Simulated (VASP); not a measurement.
A 63-atom supercell of AlAs (zinc blende) holds Al vacancy in charge state -1. It is relaxed twice, without spin polarisation (0 μB) and with the total moment held at 2 μB. In both runs smearing leaves near-degenerate vacancy levels partly filled; an open-shell singlet and Jahn-Teller distorted starts were not tried. These are PBE GGA, VASP's PBE PAW potentials (set 64) (plane waves; VASP 6.6.1) values and carry that method's errors. Run with PREC = Normal, LREAL = Auto, ISYM = 0, NELECT = 254.0, EDIFF = 1E-5, 400 eV cut-off, 1×1×1 Γ-centred mesh, Gaussian smearing of 0.050 eV, potentials Al As.

The cell is charged, with a uniform compensating background. The supercell is sampled at Γ alone, which is coarse: total energies, pressure and levels can be off, energies of defects by several tenths of an eV.

Question: Which spin state lies lower, and by how much?

Answer: The state with 2 μB lies lower, by 0.11 eV.

The cell is a supercell with a defect, built from AlAs (zinc blende).
